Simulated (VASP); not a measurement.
Consider the following.

```yaml
crystal:
  lattice:
    - [2.72794, 0.00000, 0.00000]
    - [0.00000, 2.72794, 0.00000]
    - [0.00000, 0.00000, 3.75704]
  atoms:
    - { symbol: Fe, position: [0.00000, 0.00000, 0.00000], spin: 2.9 }
    - { symbol: Pt, position: [0.50000, 0.50000, 0.50000], spin: 0.3 }
```

The numbers are results of PBE GGA, VASP's PBE PAW potentials (set 64) (plane waves; VASP), not measurements. Run with 480 eV cut-off, 16×16×12 Γ-centred mesh, first-order Methfessel-Paxton smearing of 0.10 eV, potentials Fe Pt.

Each row applies one change to this cell, which was relaxed at other settings and keeps the small stress of the first row; at a fixed cut-off the stress holds a Pulay part, so it need not integrate to ΔE exactly. Stress is in GPa, positive when the cell is compressed.

```csv
change,ΔE (meV/atom),σxx,σyy,σzz,"largest shear component, with its sign (GPa)",largest force (eV/Å),moment (μB)
none,0.0,0.12,0.12,0.46,0.00,0.000,3.29
isotropic strain of +0.5 %,1.5,-2.84,-2.84,-2.48,0.00,0.000,3.31
isotropic strain of -0.5 %,2.5,3.33,3.33,3.68,0.00,0.000,3.27
isotropic strain of +1.0 %,6.9,-5.58,-5.58,-5.18,0.00,0.000,3.33
isotropic strain of -1.0 %,9.4,6.77,6.77,7.17,0.00,0.000,3.24
isotropic strain of +1.5 %,15.8,-8.07,-8.07,-7.65,0.00,0.000,3.36
isotropic strain of -1.5 %,20.6,10.40,10.40,10.90,0.00,0.000,3.21
isotropic strain of +2.0 %,28.0,-10.32,-10.32,-9.92,0.00,0.000,3.38
isotropic strain of -2.0 %,36.5,14.27,14.27,14.88,0.00,0.000,3.17
isotropic strain of +2.5 %,43.4,-12.40,-12.40,-12.04,0.00,0.000,3.40
isotropic strain of -2.5 %,57.2,18.56,18.56,19.19,0.00,0.000,3.14
isotropic strain of +3.0 %,61.6,-14.32,-14.32,-14.02,0.00,0.000,3.42
isotropic strain of -3.0 %,83.4,23.33,23.33,23.85,0.00,0.000,3.12
```

Failed runs are left out, and for metals the shear rows, which the mesh's noise covers.

The compound is FePt in the L1_0 structure. The spin order is the one that the start imposed; others were not tried in this run.
